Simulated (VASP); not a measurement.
Method: LDA (Ceperley-Alder, Perdew-Zunger), VASP's LDA PAW potentials (set 64) (plane waves; VASP).

A VASP calculation is set up with these files.

File POSCAR:
```
ZnSiP2
1
   -2.6563377024     2.6563377024     5.1809006525
    2.6563377024    -2.6563377024     5.1809006525
    2.6563377024     2.6563377024    -5.1809006525
Zn Si P
2 2 4
Direct
  1.0000000000   1.0000000000   1.0000000000
  0.7500000000   0.2500000000   0.5000000000
  0.5000000000   0.5000000000   1.0000000000
  0.2500000000   0.7500000000   0.5000000000
  0.8750000000   0.8616137813   0.4866137813
  0.1383862187   0.6250000000   0.0133862187
  0.3750000000   0.3883862187   0.5133862187
  0.6116137813   0.1250000000   0.9866137813
```

### KPOINTS
```
K-points
0
gamma
11 11 11
0 0 0
```

**INCAR**
```
LCHARG = .FALSE.
LREAL = .FALSE.
NBANDS = 93
LASPH = .TRUE.   # aspherical one-centre terms
PREC = Accurate
NELM = 100   # most electronic steps
ISMEAR = 0   # Gaussian
NEDOS = 1001   # DOS grid
SIGMA = 0.01   # width (eV)
CSHIFT = 0.1
LMAXMIX = 4   # l cut-off of mixed one-centre charges
LWAVE = .FALSE.
LOPTICS = .TRUE.
ALGO = Normal   # blocked Davidson
ENCUT = 400
SYSTEM = ZnSiP2
EDIFF = 1E-7   # SCF stop (eV)
```

POTCAR, in this order: Zn Si P (LDA.64 set). Program: vasp_std.

The dielectric response may not be converged in the k-mesh; for small gaps it tends to come out too large.

Task: Estimate the energy per atom (σ→0), band gap (on the k-mesh).

Result: 
| Property | Result |
|---|---|
| energy per atom (σ→0) | -5.298 eV/atom |
| band gap (on the k-mesh) | 1.10 eV |

File OSZICAR:
```
...
DAV:   9    -0.423876560862E+02    0.18602E-02   -0.18055E-02 26448   0.322E-01    0.234E-01
DAV:  10    -0.423875508597E+02    0.10523E-03   -0.86954E-04 29240   0.969E-02    0.119E-01
DAV:  11    -0.423875506281E+02    0.23154E-06   -0.12085E-04 27304   0.319E-02    0.524E-02
DAV:  12    -0.423875594445E+02   -0.88164E-05   -0.17679E-05 26400   0.114E-02    0.166E-02
DAV:  13    -0.423875573347E+02    0.21098E-05   -0.10451E-06 30168   0.867E-03    0.767E-03
DAV:  14    -0.423875573596E+02   -0.24843E-07   -0.44251E-07 27344   0.203E-03
   1 F= -.42387557E+02 E0= -.42387557E+02  d E =-.850636E-24
 imaginary and real dielectric function
```

The compound is ZnSiP2 in the chalcopyrite structure. It was relaxed first.
